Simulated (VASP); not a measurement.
# SiF4 in VASP: single point with HSE06+D3(BJ)

Aim: the single point of SiF4 with HSE06+D3(BJ).

Everything below comes from runs of VASP 6.6.1. Logs are shortened: lines on timing, memory, paths and dates and some standing lists are left out, and cuts for length are marked.

## (1) The cell of the first run

The cell holds a molecule in a box, 5 atoms: a = 13.000 Å, b = 13.300 Å, c = 13.600 Å, α = 90.00°, β = 90.00°, γ = 90.00°.

## (2) Single point, HSE06+D3(BJ)

The input, POSCAR:

```
SiF4
1.0
   13.0000000000      0.0000000000      0.0000000000
    0.0000000000     13.3000000000      0.0000000000
    0.0000000000      0.0000000000     13.6000000000
Si F
1 4
Direct
    0.4720600000      0.5001700000      0.5374600000
    0.4716100000      0.4991500000      0.4215400000
    0.5865400000      0.4998300000      0.5757200000
    0.4156400000      0.5976500000      0.5754600000
    0.4144400000      0.4040700000      0.5771300000
```

The input, INCAR.step1:

```
SYSTEM = SiF4
  PREC = Accurate
  ENCUT = 520
  EDIFF = 1E-5
  ISMEAR = -1
  SIGMA = 0.01
  LREAL = .FALSE.
  LASPH = .TRUE.
  NELM = 100
  ALGO = Normal
  ISIF = 2
  LWAVE = .TRUE.
  LCHARG = .FALSE.
  GGA = PE
  NBANDS = 24
  LUSENCCL = .FALSE.
```

The input, INCAR.step2:

```
SYSTEM = SiF4
  PREC = Accurate
  ENCUT = 520
  EDIFF = 1E-6
  ISMEAR = -1
  SIGMA = 0.01
  LREAL = .FALSE.
  LASPH = .TRUE.
  NELM = 100
  ALGO = Normal
  ISIF = 2
  LWAVE = .FALSE.
  LCHARG = .FALSE.
  GGA = PE
  LHFCALC = .TRUE.
  HFSCREEN = 0.2079
  PRECFOCK = Fast
  IVDW = 12
  VDW_S6 = 1.0
  VDW_S8 = 2.31
  VDW_A1 = 0.383
  VDW_A2 = 5.685
  ISTART = 1
  NBANDS = 24
  LUSENCCL = .FALSE.
```

The input, KPOINTS:

```
regular mesh
0
G
  1 1 1
  0 0 0
```

Potentials or basis: VASP PAW PBE potentials, release 64 (Si, F).

Started as:

```
$ cat potpaw_PBE.64/Si/POTCAR potpaw_PBE.64/F/POTCAR > POTCAR
$ cp INCAR.step1 INCAR
$ mpirun -np 1 vasp_gam > vasp.out
$ cp INCAR.step2 INCAR
$ mpirun -np 1 vasp_gam > vasp.out
```

OUTCAR:

```text
SYSTEM = SiF4
   PREC = Accurate
   ENCUT = 520
   EDIFF = 1E-6
   ISMEAR = -1
   LREAL = .FALSE.
   LASPH = .TRUE.
   NELM = 100
   ISIF = 2
   GGA = PE
   LHFCALC = .TRUE.
   HFSCREEN = 0.2079
   PRECFOCK = Fast
   IVDW = 12
   ISTART = 1
 IVDW          = 12

 ion  position               nearest neighbor table
   1  0.472  0.500  0.537-   2 1.58   3 1.58   5 1.58   4 1.58
   2  0.472  0.499  0.422-   1 1.58
   3  0.587  0.500  0.576-   1 1.58
   4  0.416  0.598  0.575-   1 1.58
   5  0.414  0.404  0.577-   1 1.58

  LATTYP: Found a simple orthorhombic cell.
 ALAT       =    13.0000000000
 B/A-ratio  =     1.0230769231
 C/A-ratio  =     1.0461538462

  Lattice vectors:

 A1 = (  13.0000000000,   0.0000000000,   0.0000000000)
 A2 = (   0.0000000000,  13.3000000000,   0.0000000000)
 A3 = (   0.0000000000,   0.0000000000,  13.6000000000)

Analysis of symmetry for initial positions (statically):
=====================================================================
 Subroutine PRICEL returns:
 Original cell was already a primitive cell.

 Routine SETGRP: Setting up the symmetry group for a
 simple orthorhombic supercell.

 Subroutine GETGRP returns: Found  1 space group operations
 (whereof  1 operations were pure point group operations)
 out of a pool of  8 trial point group operations.

The static configuration has the point symmetry C_1 .

Analysis of symmetry for dynamics (positions and initial velocities):
=====================================================================
 Subroutine PRICEL returns:
 Original cell was already a primitive cell.

 Routine SETGRP: Setting up the symmetry group for a
 simple orthorhombic supercell.

 Subroutine GETGRP returns: Found  1 space group operations
 (whereof  1 operations were pure point group operations)
 out of a pool of  8 trial point group operations.

The dynamic configuration has the point symmetry C_1 .

 Subroutine INISYM returns: Found  1 space group operations
 (whereof  1 operations are pure point group operations),
 and found     1 'primitive' translations

[... 79 lines left out ...]
   NSW    =      0    number of steps for IOM
   IBRION =     -1    ionic relax: 0-MD 1-quasi-New 2-CG
   NFREE  =      0    steps in history (QN), initial steepest desc. (CG)
   ISIF   =      2    stress and relaxation
   ISYM   =      3    0-nonsym 1-usesym 2-fastsym
   POTIM  = 0.5000    time-step for ionic-motion
   TEBEG  =    0.0;   TEEND  =   0.0 temperature during run
   PSTRESS=    0.0 pullay stress
   NELECT =      32.0000    total number of electrons
   NUPDOWN=      -1.0000    fix difference up-down
   EMIN   =  10.00;   EMAX   =-10.00  energy-range for DOS
   EFERMI =   0.00;   METHOD = LEGACY
   ISMEAR =    -1;   SIGMA  =   0.01  broadening in eV -4-tet -1-fermi 0-gaus
   EFERMI_NEDOS =   21; number of points for ismear=-14 and -15
   IALGO  =     38    algorithm
   IMIX   =      1    mixing-type and parameters
     AMIX     =   0.40;   BMIX     =  1.00
     AMIX_MAG =   1.60;   BMIX_MAG =  1.00
  volume/ion in A,a.u.               =     470.29      3173.66
  Fermi-wavevector in a.u.,A,eV,Ry     =   0.390853  0.738605  2.078509  0.152766
  Thomas-Fermi vector in A             =   1.333094
   LORBIT       =      0    0 simple, 1 ext, 2 COOP (PROOUT), +10 PAW based schemes
   GGA     = PE    functional components
   LHFCALC =     T    Hartree Fock is set to
   PRECFOCK=fast      Normal, Fast or Accurate (Low or Medium for compatibility)
   ENCUT4O =  -1.0   cutoff for four orbital integrals eV
   NKREDX  =     1    reduce k-point grid by
   NKREDY  =     1    reduce k-point grid by
   NKREDZ  =     1    reduce k-point grid by
   AEXX    =    0.2500 exact exchange contribution
   HFSCREEN=    0.2079 screening length (either q_TF or 0.3 A-1)
   HFSCREENC=   0.2079 screening length for correlation (either q_TF or 0.3 A-1)
   ENCUTFOCK=  -1.0 apply spherical cutoff to Coloumb kernel
   IVDW    =    12    specifies the selected vdW correction
   LEPSILON=     F    determine dielectric tensor
   LRPA    =     F    only Hartree local field effects (RPA)
 non-spin polarized calculation
  energy-cutoff  :      520.00
  volume of cell :     2351.44
 maximum number of plane-waves:     31662
 NGX is ok and might be reduce to    98
  NGX = 50; NGY = 54; NGZ = 54

 number of electron      32.0000003 magnetization

 Free energy of the ion-electron system (eV)
  ---------------------------------------------------
  ext. energy  EPLUGINS =         0.00000000
  ---------------------------------------------------
  free energy    TOTEN  =       -35.55958502 eV

  energy without entropy =      -35.55958502  energy(sigma->0) =      -35.55958502

 E-fermi : -11.9512     XC(G=0):  -0.4431

 val. band max:      -12.2141342721   @ k =   0.0000   0.0000   0.0000
 cond. band min:      -0.7703722101   @ k =   0.0000   0.0000   0.0000
 fundamental gap:     11.4437620620
 Fermi energy:       -11.9511824733

 k-point     1 :       0.0000    0.0000    0.0000
  band No.  band energies     occupation
      1     -34.8143      2.00000
      2     -33.8781      2.00000
      3     -33.8763      2.00000
      4     -33.8751      2.00000
      5     -16.8224      2.00000
      6     -14.8527      2.00000
[... 16 lines left out ...]
     23       0.9230      0.00000
     24       1.3353      0.00000

------------------------ aborting loop because EDIFF is reached ----------------------------------------

 Edisp (eV)   -0.04078

 E8    (eV) :    -0.0212

  FORCE on cell =-STRESS in cart. coord.  units (eV):
  Direction    XX          YY          ZZ          XY          YZ          ZX
  --------------------------------------------------------------------------------------
  -------------------------------------------------------------------------------------
  Total      -1.24576    -1.25450    -1.24335     0.00086     0.00094    -0.00008
  in kB      -0.84881    -0.85477    -0.84717     0.00058     0.00064    -0.00005
  external pressure =       -0.85 kB  Pullay stress =        0.00 kB

 VOLUME and BASIS-vectors are now :
 -----------------------------------------------------------------------------
  energy-cutoff  :      520.00
  volume of cell :     2351.44
      direct lattice vectors                 reciprocal lattice vectors
    13.000000000  0.000000000  0.000000000     0.076923077  0.000000000  0.000000000
     0.000000000 13.300000000  0.000000000     0.000000000  0.075187970  0.000000000
     0.000000000  0.000000000 13.600000000     0.000000000  0.000000000  0.073529412

 POSITION                                       TOTAL-FORCE (eV/Angst)
 -----------------------------------------------------------------------------------
      6.13678      6.65226      7.30946        -0.004997      0.003012      0.004743
      6.13093      6.63870      5.73294         0.004805      0.003743      0.534182
      7.62502      6.64774      7.82979        -0.511202      0.002375     -0.176605
      5.40332      7.94875      7.82626         0.252522     -0.442781     -0.176593
      5.38772      5.37413      7.84897         0.258872      0.433651     -0.185728
 -----------------------------------------------------------------------------------
    total drift:                                0.007175     -0.003497     -0.001381

  FREE ENERGIE OF THE ION-ELECTRON SYSTEM (eV)
  ---------------------------------------------------
  free  energy   TOTEN  =       -35.6003604353 eV

  energy  without entropy=      -35.6003604353  energy(sigma->0) =      -35.60036044
```

OUTCAR.step1:

```text
SYSTEM = SiF4
   PREC = Accurate
   ENCUT = 520
   EDIFF = 1E-5
   ISMEAR = -1
   LREAL = .FALSE.
   LASPH = .TRUE.
[... 235 lines left out ...]
      7.62502      6.64774      7.82979         0.231081     -0.000028      0.080490
      5.40332      7.94875      7.82626        -0.112380      0.199270      0.078104
      5.38772      5.37413      7.84897        -0.114622     -0.197620      0.083114
 -----------------------------------------------------------------------------------
    total drift:                                0.001640     -0.004016     -0.001446

  FREE ENERGIE OF THE ION-ELECTRON SYSTEM (eV)
  ---------------------------------------------------
  free  energy   TOTEN  =       -28.1648860017 eV

  energy  without entropy=      -28.1648860017  energy(sigma->0) =      -28.16488600
```

OSZICAR.step1:

```text
N       E                     dE             d eps       ncg     rms          rms(c)
DAV:   1     0.352204674407E+03    0.35220E+03   -0.94275E+03    64   0.810E+02
DAV:   2     0.126579103203E+03   -0.22563E+03   -0.21269E+03    88   0.159E+02
DAV:   3    -0.139210684479E+02   -0.14050E+03   -0.12331E+03    64   0.107E+02
DAV:   4    -0.303184182435E+02   -0.16397E+02   -0.16386E+02    64   0.480E+01
DAV:   5    -0.304413560809E+02   -0.12294E+00   -0.12294E+00    56   0.477E+00    0.139E+01
DAV:   6    -0.281472994875E+02    0.22941E+01   -0.10762E+01    64   0.195E+01    0.735E+00
DAV:   7    -0.281524129852E+02   -0.51135E-02   -0.30121E-01    64   0.290E+00    0.271E+00
DAV:   8    -0.281553560065E+02   -0.29430E-02   -0.10499E-02    64   0.869E-01    0.982E-01
DAV:   9    -0.281588658719E+02   -0.35099E-02   -0.58413E-03    64   0.662E-01    0.178E-01
DAV:  10    -0.281612738497E+02   -0.24080E-02   -0.19722E-03    48   0.240E-01    0.743E-02
DAV:  11    -0.281623786001E+02   -0.11048E-02   -0.56477E-04    56   0.156E-01    0.236E-02
DAV:  12    -0.281633766196E+02   -0.99802E-03   -0.70811E-05    64   0.397E-02    0.267E-02
DAV:  13    -0.281641310470E+02   -0.75443E-03   -0.11958E-04    64   0.413E-02    0.136E-02
DAV:  14    -0.281643645432E+02   -0.23350E-03   -0.12558E-05    48   0.186E-02    0.103E-02
DAV:  15    -0.281647343303E+02   -0.36979E-03   -0.27090E-05    56   0.241E-02    0.303E-03
DAV:  16    -0.281648211827E+02   -0.86852E-04   -0.51291E-06    32   0.121E-02    0.458E-03
DAV:  17    -0.281648768375E+02   -0.55655E-04   -0.41454E-06    48   0.131E-02    0.235E-03
DAV:  18    -0.281648860017E+02   -0.91643E-05   -0.81826E-07    48   0.678E-03
   1 F= -.28164886E+02 E0= -.28164886E+02  d E =-.218292E-10
```

It took 2.2 min on 1 × NVIDIA H100 80GB with 1 thread of AMD EPYC 7R13 (Zen 3), shared host; peak memory 2 GiB.

What came out:

- Free energy: -35.6004 eV
- Largest force: 0.541 eV/Å
- Gap between the frontier levels: 11.44 eV
- Dispersion energy per atom: -0.008 eV

Forces in eV/Å, atoms in the order of the input:
```
Si  -0.005  0.003  0.005
F    0.005  0.004  0.534
F   -0.511  0.002 -0.177
F    0.253 -0.443 -0.177
F    0.259  0.434 -0.186
```

Caveat: the PAW data sets were made with another functional, which shifts forces and pressure a little.
